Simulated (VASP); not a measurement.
# ZnH2: band edges, masses and strain, part 6 of 10

Wanted: where the band edges of ZnH2 lie, how heavy the carriers are and how strain moves the gap. The cell is generated by rule, not measured, and may not be a known phase.

VASP 6.6.1, plane waves and PAW; the level of theory is named at each step.

So far, least gap on mesh and path (eV): 1.23 in steps 3, 5 and 8.

**9. Strained cell, atoms relaxed, strain hydrostatic -0.5 %**

Level of this step: PBEsol; plane waves and PAW (Zn, H); invented cell (VASP).

Strain can move atoms inside the cell where symmetry leaves them free, so a relaxation comes before the gap is read.

File INCAR:

```
SYSTEM = ZnH2
PREC = Accurate
ENCUT = 400
EDIFF = 1E-06
NELM = 100
ISMEAR = 0
SIGMA = 0.02
LREAL = .FALSE.
ALGO = Normal
GGA = PS
NBANDS = 13
LORBIT = 11
LWAVE = .FALSE.
LCHARG = .FALSE.
KPAR = 4
IBRION = 2
NSW = 30
ISIF = 2
EDIFFG = -0.003
```

File POSCAR:

```
ZnH2
1.0
    3.0112850374      0.0000000000      0.0000000000
   -1.5056425192      2.6078493404      0.0000000000
    0.0000000000      0.0000000000      5.3442047000
Zn H
1 2
Direct
    0.0000000000      0.0000000000      0.0000000000
    0.3333333330      0.6666666670      0.1599022524
    0.6666666670      0.3333333330      0.8400977476
```

File KPOINTS:

```
Automatic mesh
0
Gamma
10 10 6
0 0 0
```

Potentials, in the order of the species: Zn and H (PBE family, release 64).

Launch:

```console
mpirun -np 4 vasp_std
```

What it wrote:

```text
[... set-up lines as in an earlier step ...]
 entering main loop
       N       E                     dE             d eps       ncg     rms          rms(c)
DAV:   1     0.461056140577E+02    0.46106E+02   -0.60649E+03  1872   0.102E+03
DAV:   2    -0.515359841101E+01   -0.51259E+02   -0.48651E+02  2032   0.199E+02
DAV:   3    -0.763722186278E+01   -0.24836E+01   -0.24788E+01  2277   0.469E+01
DAV:   4    -0.765072694981E+01   -0.13505E-01   -0.13505E-01  2062   0.394E+00
DAV:   5    -0.765075509225E+01   -0.28142E-04   -0.28142E-04  2212   0.153E-01    0.517E+00
DAV:   6    -0.719184971006E+01    0.45891E+00   -0.10989E+00  2319   0.280E+01    0.375E+00
DAV:   7    -0.711034803208E+01    0.81502E-01   -0.22235E-01  2032   0.448E+00    0.123E+00
DAV:   8    -0.710369021631E+01    0.66578E-02   -0.23267E-02  2346   0.152E+00    0.282E-01
DAV:   9    -0.710425490723E+01   -0.56469E-03   -0.22024E-03  2017   0.433E-01    0.405E-02
DAV:  10    -0.710427654593E+01   -0.21639E-04   -0.22528E-04  2304   0.294E-01    0.148E-02
DAV:  11    -0.710431111752E+01   -0.34572E-04   -0.50453E-05  2032   0.963E-02    0.867E-03
DAV:  12    -0.710431097215E+01    0.14537E-06   -0.39439E-06  2162   0.367E-02
   1 F= -.71043110E+01 E0= -.71043110E+01  d E =-.710431E+01
 curvature:   0.00 expect dE= 0.000E+00 dE for cont linesearch  0.000E+00
 trial: gam= 0.00000 g(F)=  0.138E-03 g(S)=  0.000E+00 ort = 0.000E+00 (trialstep = 0.100E+01)
 search vector abs. value=  0.138E-03
 bond charge predicted
       N       E                     dE             d eps       ncg     rms          rms(c)
DAV:   1    -0.710443684088E+01   -0.12572E-03   -0.17960E-03  1932   0.269E-01    0.106E-02
DAV:   2    -0.710443728840E+01   -0.44752E-06   -0.17926E-05  2007   0.328E-02    0.642E-03
DAV:   3    -0.710443665505E+01    0.63336E-06   -0.10652E-06  2089   0.125E-02
   2 F= -.71044367E+01 E0= -.71044367E+01  d E =-.125683E-03
[...]
3 F= -.71046620E+01 E0= -.71046620E+01  d E =-.350992E-03
[...]
4 F= -.71044386E+01 E0= -.71044386E+01  d E =-.127606E-03
 curvature:  19.77 expect dE= 0.177E-02 dE for cont linesearch  0.177E-02
 ZBRENT: bracketing found
 ZBRENT: interpolating
 opt :   5.5550  next Energy=    -7.104692 (dE=-0.381E-03)
 bond charge predicted
       N       E                     dE             d eps       ncg     rms          rms(c)
DAV:   1    -0.710468667838E+01   -0.24777E-03   -0.35086E-02  1897   0.120E+00    0.463E-02
DAV:   2    -0.710469812453E+01   -0.11446E-04   -0.35242E-04  2012   0.146E-01    0.285E-02
DAV:   3    -0.710469045019E+01    0.76743E-05   -0.20751E-05  2152   0.574E-02    0.420E-03
DAV:   4    -0.710469033186E+01    0.11833E-06   -0.23025E-06  1962   0.280E-02
   5 F= -.71046903E+01 E0= -.71046903E+01  d E =-.379360E-03
 curvature:  -0.34 expect dE=-0.531E-08 dE for cont linesearch -0.531E-08
 trial: gam= 0.00000 g(F)=  0.158E-07 g(S)=  0.000E+00 ort =-0.147E-05 (trialstep = 0.191E+01)
 search vector abs. value=  0.159E-07
 reached required accuracy - stopping structural energy minimisation
```

It took 16 s on 4 MPI ranks of AMD EPYC 7R43, shared host; peak memory 0.48 GiB.

Parts of OUTCAR (step 9):

```text
   ENCUT  =  400.0 eV  29.40 Ry    5.42 a.u.   4.91  4.91  8.72*2*pi/ulx,y,z

   NELECT =      14.0000    total number of electrons

 E-fermi :  -2.3100

 k-point     1 :       0.0000    0.0000    0.0000
  band No.  band energies     occupation
    ...
      3      -8.2319      2.00000
      4      -8.0565      2.00000
      5      -7.9857      2.00000
      6      -7.9857      2.00000
      7      -4.5786      2.00000
      8       2.4051      0.00000
      9       8.5179      0.00000
     10      10.2464      0.00000
     11      12.1047      0.00000
     12      12.1047      0.00000
    ...

  Total       -2.6941965     -2.6941965     -0.2040507      0.0000000      0.0000000     -0.0000000
  in kB     -102.8542883   -102.8542883     -7.7898893      0.0000000      0.0000000     -0.0000000
  external PRESSURE =     -71.1661553 kB  Pullay stress =       0.0000000 kB

 POSITION                                       TOTAL-FORCE (eV/Angst)
 -----------------------------------------------------------------------------------
      0.00000      0.00000      0.00000        -0.000000      0.000000     -0.000000
     -0.00000      1.73857      0.86467        -0.000000      0.000000     -0.000404
      1.50564      0.86928      4.47954         0.000000     -0.000000      0.000404
 -----------------------------------------------------------------------------------
    total drift:                               -0.000000     -0.000000      0.000000

  FREE ENERGIE OF THE ION-ELECTRON SYSTEM (eV)
  ---------------------------------------------------
  free  energy   TOTEN  =        -7.1046903319 eV

  energy  without entropy=       -7.1046903319  energy(sigma->0) =       -7.10469033

[... 4 parts as in an earlier step ...]

[... 13 further parts left out ...]
```

CONTCAR:

```
ZnH2
   1.00000000000000
     3.0112850374000000    0.0000000000000000    0.0000000000000000
    -1.5056425192000000    2.6078493404000000    0.0000000000000000
     0.0000000000000000    0.0000000000000000    5.3442046999999997
  Zn              H
     1     2
Direct
     0.0000000000000000    0.0000000000000000    0.0000000000000000
     0.3333333329999988    0.6666666670000012    0.1617955276905699
     0.6666666670000012    0.3333333329999988    0.8382044723094302
```

Relaxation path:

```tsv
step	energy less that of the first step (eV)	largest force (eV/Å)
1	0.0000	0.0378
2	-0.0001	0.0312
3	-0.0004	0.0107
4	-0.0001	0.0304
5	-0.0004	0.0004
```

The atoms that moved most (Å):

```tsv
atom	dx	dy	dz	length
H3	0.000	0.000	-0.010	0.010
H2	0.000	0.000	0.010	0.010
```

Final coordinates:

```cif
data_structure
_symmetry_space_group_name_H-M 'P 1'
_symmetry_Int_Tables_number 1
_cell_length_a 3.0113
_cell_length_b 3.0113
_cell_length_c 5.3442
_cell_angle_alpha 90.000
_cell_angle_beta 90.000
_cell_angle_gamma 120.000
_cell_volume 41.97
loop_
_atom_site_label
_atom_site_type_symbol
_atom_site_fract_x
_atom_site_fract_y
_atom_site_fract_z
_atom_site_occupancy
Zn1 Zn 0.00000 0.00000 0.00000 1
H2 H 0.33333 0.66667 0.16180 1
H3 H 0.66667 0.33333 0.83820 1
```

Numbers from this step:

```
SCF cycles                     : 27
bands                          : 13
free energy (TOTEN)            : -7.105 eV
Fermi energy                   : -2.31 eV
pressure                       : -7.117 GPa
valence top at k               : 0.2, 0.2, 0
conduction bottom at k         : 0.3, 0.3, 0
gap on the k-mesh              : 1.713 eV
least direct gap on the k-mesh : 2.365 eV
```

From the first step to the last the energy fell by 0.000 eV, and the largest move was 0.010 Å (H3 and 1 other atom alike).

**10. Bands of the strained cell, strain hydrostatic -0.5 %**

The gap is read at the strained, relaxed geometry.

INCAR: that of step 9 with these lines changed.

```diff
@@ -10,3 +10,3 @@
 GGA = PS
-NBANDS = 13
+NBANDS = 20
 LORBIT = 11
@@ -15,5 +15,2 @@
 KPAR = 4
-IBRION = 2
-NSW = 30
 ISIF = 2
-EDIFFG = -0.003
```

File POSCAR:

```
ZnH2
1.0
    3.0112850374      0.0000000000      0.0000000000
   -1.5056425192      2.6078493404      0.0000000000
    0.0000000000      0.0000000000      5.3442047000
Zn H
1 2
Direct
    0.0000000000      0.0000000000      0.0000000000
    0.3333333330      0.6666666670      0.1617955277
    0.6666666670      0.3333333330      0.8382044723
```

KPOINTS is that of step 9.

File KPOINTS_OPT:

```
Line mode
16
Line-mode
Reciprocal
  0.00000000   0.00000000   0.00000000 GAMMA
  0.50000000   0.00000000   0.00000000 M

  0.50000000   0.00000000   0.00000000 M
  0.33333333   0.33333333   0.00000000 K

  0.33333333   0.33333333   0.00000000 K
  0.00000000   0.00000000   0.00000000 GAMMA

  0.00000000   0.00000000   0.00000000 GAMMA
  0.00000000   0.00000000   0.50000000 A

  0.00000000   0.00000000   0.50000000 A
  0.50000000   0.00000000   0.50000000 L

  0.50000000   0.00000000   0.50000000 L
  0.33333333   0.33333333   0.50000000 H

  0.33333333   0.33333333   0.50000000 H
  0.00000000   0.00000000   0.50000000 A

  0.50000000   0.00000000   0.50000000 L
  0.50000000   0.00000000   0.00000000 M

  0.33333333   0.33333333   0.00000000 K
  0.33333333   0.33333333   0.50000000 H
```

Launch:

```console
mpirun -np 4 vasp_std
```

What it wrote:

```text
[... set-up lines as in an earlier step ...]
 entering main loop
       N       E                     dE             d eps       ncg     rms          rms(c)
DAV:   1     0.626171375609E+02    0.62617E+02   -0.53621E+03  2892   0.660E+02
DAV:   2    -0.297238892774E+01   -0.65590E+02   -0.58742E+02  3000   0.170E+02
DAV:   3    -0.761061415050E+01   -0.46382E+01   -0.46019E+01  3436   0.439E+01
DAV:   4    -0.764792672013E+01   -0.37313E-01   -0.37305E-01  3324   0.415E+00
DAV:   5    -0.764797166487E+01   -0.44945E-04   -0.44944E-04  3188   0.136E-01    0.513E+00
DAV:   6    -0.719380331809E+01    0.45417E+00   -0.73544E-01  3476   0.182E+01    0.372E+00
DAV:   7    -0.711162830244E+01    0.82175E-01   -0.15522E-01  3148   0.279E+00    0.124E+00
DAV:   8    -0.710403239099E+01    0.75959E-02   -0.16921E-02  3492   0.107E+00    0.276E-01
DAV:   9    -0.710462935825E+01   -0.59697E-03   -0.23069E-03  3200   0.275E-01    0.430E-02
DAV:  10    -0.710465703678E+01   -0.27679E-04   -0.10682E-04  3364   0.136E-01    0.146E-02
DAV:  11    -0.710468945645E+01   -0.32420E-04   -0.28228E-05  3120   0.383E-02    0.553E-03
DAV:  12    -0.710468960648E+01   -0.15002E-06   -0.15114E-06  3272   0.160E-02
   1 F= -.71046896E+01 E0= -.71046896E+01  d E =-.342208E-33
 Start KPOINTS_OPT (optional k-point list driver)
k-point batch [1-72\144]
       N       E                     dE             ncg
DAV:   1    -0.260106539052E+04   -0.21677E+05     2900
DAV:   2    -0.730439577915E+04   -0.47033E+04     3072
DAV:   3    -0.765232341306E+04   -0.34793E+03     3480
DAV:   4    -0.765537755881E+04   -0.30541E+01     3456
DAV:   5    -0.765538185429E+04   -0.42955E-02     3212
DAV:   6    -0.765538186755E+04   -0.13264E-04     3312
DAV:   7    -0.765538186766E+04   -0.10402E-06     2752
k-point batch [73-144\144]
       N       E                     dE             ncg
DAV:   1    -0.227841566547E+04   -0.36844E+05     2928
DAV:   2    -0.695363022518E+04   -0.46752E+04     3068
DAV:   3    -0.730059657310E+04   -0.34697E+03     3300
DAV:   4    -0.730364091207E+04   -0.30443E+01     3288
DAV:   5    -0.730364436675E+04   -0.34547E-02     3220
DAV:   6    -0.730364437433E+04   -0.75853E-05     3048
DAV:   7    -0.730364437445E+04   -0.11087E-06     2388
```

Wall time 17 s (4 MPI ranks); peak memory 0.62 GiB; 66 s of CPU time.

OUTCAR, selected parts (step 10):

```text
   NELECT =      14.0000    total number of electrons

 E-fermi :  -2.2353

 k-point     1 :       0.0000    0.0000    0.0000
  band No.  band energies     occupation
    ...
      3      -8.2333      2.00000
      4      -8.0578      2.00000
      5      -7.9870      2.00000
      6      -7.9870      2.00000
      7      -4.5790      2.00000
      8       2.4030      0.00000
      9       8.5175      0.00000
     10      10.2455      0.00000
     11      12.1038      0.00000
     12      12.1038      0.00000
    ...

  Total       -2.6909760     -2.6909760     -0.1957862      0.0000000     -0.0000000      0.0000000
  in kB     -102.7313423   -102.7313423     -7.4743822      0.0000000     -0.0000000      0.0000000
  external PRESSURE =     -70.9790223 kB  Pullay stress =       0.0000000 kB

 POSITION                                       TOTAL-FORCE (eV/Angst)
 -----------------------------------------------------------------------------------
      0.00000      0.00000      0.00000         0.000000      0.000000      0.000000
     -0.00000      1.73857      0.86467         0.000000      0.000000     -0.000509
      1.50564      0.86928      4.47954        -0.000000     -0.000000      0.000509
 -----------------------------------------------------------------------------------
    total drift:                                0.000000      0.000000     -0.000000

  FREE ENERGIE OF THE ION-ELECTRON SYSTEM (eV)
  ---------------------------------------------------
  free  energy   TOTEN  =        -7.1046896065 eV

  energy  without entropy=       -7.1046896065  energy(sigma->0) =       -7.10468961

[... 8 parts as in an earlier step ...]

[... 9 further parts left out ...]
```

This step gave:

```yaml
scf_cycles: 12
bands: 20
fermi_energy: -2.235 eV
pressure: -7.098 GPa
least_gap_on_mesh_and_path: 1.276 eV
least_direct_gap_on_mesh_and_path: 2.365 eV
valence_top_at_k: 0.2222, 0.2222, 0
conduction_bottom_at_k: 0.3333, 0.3333, 0
```

Electronic bands along the path, in eV, zero at the valence-band top; v1 is the highest filled band, c1 the lowest empty one:

```tsv
point	v4	v3	v2	v1	c1	c2	c3	c4
Γ	-5.79	-5.72	-5.72	-2.31	4.67	10.78	12.51	14.37
0.53 of the way	-5.78	-5.72	-5.62	-0.76	5.22	6.15	8.58	10.75
M	-5.73	-5.53	-3.73	-1.34	3.74	5.05	9.31	9.61
0.47 of the way	-5.74	-5.72	-3.07	-1.17	3.01	5.52	7.21	9.89
K	-5.90	-5.75	-1.44	-1.44	1.28	7.11	7.17	7.17
0.47 of the way	-5.81	-5.71	-5.30	-0.39	5.30	5.90	6.63	10.83
Γ	-5.79	-5.72	-5.72	-2.31	4.67	10.78	12.51	14.37
0.53 of the way	-5.77	-5.72	-5.72	-2.60	5.70	10.30	12.45	14.32
A	-5.74	-5.72	-5.72	-2.82	7.05	9.21	12.41	13.28
0.47 of the way	-5.80	-5.74	-5.63	-1.50	5.76	8.14	9.81	10.94
L	-5.73	-5.53	-3.68	-1.27	3.38	4.28	9.38	10.47
0.47 of the way	-5.73	-5.72	-3.02	-1.11	2.91	4.74	6.68	10.10
H	-5.90	-5.75	-1.40	-1.40	1.40	6.24	6.47	6.47
0.47 of the way	-5.81	-5.70	-5.25	-0.77	5.32	5.39	9.73	10.50
A	-5.74	-5.72	-5.72	-2.82	7.05	9.21	12.41	13.28
jump to L	-5.73	-5.53	-3.68	-1.27	3.38	4.28	9.38	10.47
0.47 of the way	-5.73	-5.53	-3.70	-1.30	3.53	4.59	9.35	10.07
M	-5.73	-5.53	-3.73	-1.34	3.74	5.05	9.31	9.61
jump to K	-5.90	-5.75	-1.44	-1.44	1.28	7.11	7.17	7.17
0.53 of the way	-5.90	-5.75	-1.42	-1.42	1.34	6.59	6.75	6.75
H	-5.90	-5.75	-1.40	-1.40	1.40	6.24	6.47	6.47
```

Of the projections kept (Zn, H), the largest for each band there; the rest of the weight can lie on other orbitals:

```tsv
point	v4	v3	v2	v1	c1	c2	c3	c4
Γ	Zn 0.99	Zn 1.00	Zn 1.00	H 0.65	Zn 0.91	H 0.80	H 0.66	Zn 0.96
M	Zn 1.00	Zn 1.00	H 0.55	Zn 0.78	Zn 0.57	Zn 0.83	Zn 0.92	Zn 0.78
K	Zn 1.00	Zn 1.00	Zn 0.56	Zn 0.56	Zn 0.98	Zn 0.96	Zn 0.62	Zn 0.62
Γ	Zn 0.99	Zn 1.00	Zn 1.00	H 0.65	Zn 0.91	H 0.80	H 0.66	Zn 0.96
A	Zn 0.98	Zn 1.00	Zn 1.00	H 0.64	H 0.94	Zn 0.71	Zn 0.59	H 0.63
L	Zn 1.00	Zn 1.00	H 0.55	Zn 0.77	Zn 0.61	Zn 0.85	Zn 0.92	Zn 0.68
```

Between step 8 and this run (strain hydrostatic -0.5 %) the value for the least gap on mesh and path moves from 1.23 eV to 1.28 eV.

**11. Strained cell, atoms relaxed, strain hydrostatic 0.5 %**

INCAR: that of step 10 with these lines changed.

```diff
@@ -10,3 +10,3 @@
 GGA = PS
-NBANDS = 20
+NBANDS = 13
 LORBIT = 11
@@ -15,2 +15,5 @@
 KPAR = 4
+IBRION = 2
+NSW = 30
 ISIF = 2
+EDIFFG = -0.003
```

File POSCAR:

```
ZnH2
1.0
    3.0415492086      0.0000000000      0.0000000000
   -1.5207746048      2.6340588816      0.0000000000
    0.0000000000      0.0000000000      5.3979153000
Zn H
1 2
Direct
    0.0000000000      0.0000000000      0.0000000000
    0.3333333330      0.6666666670      0.1599022524
    0.6666666670      0.3333333330      0.8400977476
```

KPOINTS is that of step 10.

Launch:

```console
mpirun -np 4 vasp_std
```

What it wrote:

```text
[... set-up lines as in an earlier step ...]
 entering main loop
       N       E                     dE             d eps       ncg     rms          rms(c)
DAV:   1     0.455684182630E+02    0.45568E+02   -0.60606E+03  1872   0.101E+03
DAV:   2    -0.509570149219E+01   -0.50664E+02   -0.47955E+02  2007   0.199E+02
DAV:   3    -0.757881322287E+01   -0.24831E+01   -0.24775E+01  2282   0.471E+01
DAV:   4    -0.759298313500E+01   -0.14170E-01   -0.14169E-01  1987   0.400E+00
[...]
DAV:  10    -0.705114899733E+01   -0.20682E-04   -0.23117E-04  2268   0.294E-01    0.157E-02
DAV:  11    -0.705118290003E+01   -0.33903E-04   -0.47735E-05  2022   0.965E-02    0.945E-03
DAV:  12    -0.705118278649E+01    0.11354E-06   -0.41390E-06  2197   0.362E-02
   1 F= -.70511828E+01 E0= -.70511828E+01  d E =-.705118E+01
[...]
2 F= -.70513184E+01 E0= -.70513184E+01  d E =-.135578E-03
[...]
3 F= -.70515668E+01 E0= -.70515668E+01  d E =-.384060E-03
[...]
4 F= -.70513576E+01 E0= -.70513576E+01  d E =-.174800E-03
[...]
5 F= -.70516032E+01 E0= -.70516032E+01  d E =-.420444E-03
[...]
reached required accuracy - stopping structural energy minimisation
```

Wall time 15 s (4 MPI ranks); peak memory 0.48 GiB.

From OUTCAR (step 11):

```text
  Total       -2.9066463     -2.9066463     -0.1845946      0.0000000      0.0000000     -0.0000000
  in kB     -107.6852901   -107.6852901     -6.8388516      0.0000000      0.0000000     -0.0000000
  external PRESSURE =     -74.0698106 kB  Pullay stress =       0.0000000 kB

 POSITION                                       TOTAL-FORCE (eV/Angst)
 -----------------------------------------------------------------------------------
      0.00000      0.00000      0.00000        -0.000000      0.000000      0.000000
     -0.00000      1.75604      0.85238        -0.000000      0.000000      0.000407
      1.52077      0.87802      4.54554         0.000000     -0.000000     -0.000407
 -----------------------------------------------------------------------------------
    total drift:                               -0.000000      0.000000     -0.000000

  FREE ENERGIE OF THE ION-ELECTRON SYSTEM (eV)
  ---------------------------------------------------
  free  energy   TOTEN  =        -7.0516032310 eV

  energy  without entropy=       -7.0516032310  energy(sigma->0) =       -7.05160323

[... 2 parts as in an earlier step ...]

[... 2 further parts left out ...]
[key lines of the parts left out:]
E-fermi :  -2.3280
```

The steps of the relaxation:

```tsv
step	energy less that of the first step (eV)	largest force (eV/Å)
1	0.0000	0.0392
2	-0.0001	0.0324
3	-0.0004	0.0117
4	-0.0002	0.0298
5	-0.0004	0.0004
```

The atoms that moved most (Å):

```tsv
atom	dx	dy	dz	length
H3	0.000	0.000	0.011	0.011
H2	0.000	0.000	-0.011	0.011
```

The relaxed structure:

```cif
data_structure
_symmetry_space_group_name_H-M 'P 1'
_symmetry_Int_Tables_number 1
_cell_length_a 3.0415
_cell_length_b 3.0415
_cell_length_c 5.3979
_cell_angle_alpha 90.000
_cell_angle_beta 90.000
_cell_angle_gamma 120.000
_cell_volume 43.25
loop_
_atom_site_label
_atom_site_type_symbol
_atom_site_fract_x
_atom_site_fract_y
_atom_site_fract_z
_atom_site_occupancy
Zn1 Zn 0.00000 0.00000 0.00000 1
H2 H 0.33333 0.66667 0.15791 1
H3 H 0.66667 0.33333 0.84209 1
```

First to last step the energy falls by 0.000 eV; the largest move, 0.011 Å, is that of H3 and 1 other atom alike.

(Part 6 of 10 ends here.)

[Lines on the potential files, build, host, timing and source positions are cut from VASP's logs without a mark.]

[Logs are printed without paths, hosts, clocks, repeated set-up lines and the standing remarks that a program may print on its own settings, such as how far it seeks lower states.]

[Hosts, paths, dates, database ids (printed as entryN), source tags and the programs' standing remarks are cut or masked in the printed files.]

[In band tables of VASP the shares of atoms and orbitals are scaled to a sum of 1 inside the atoms' spheres.]
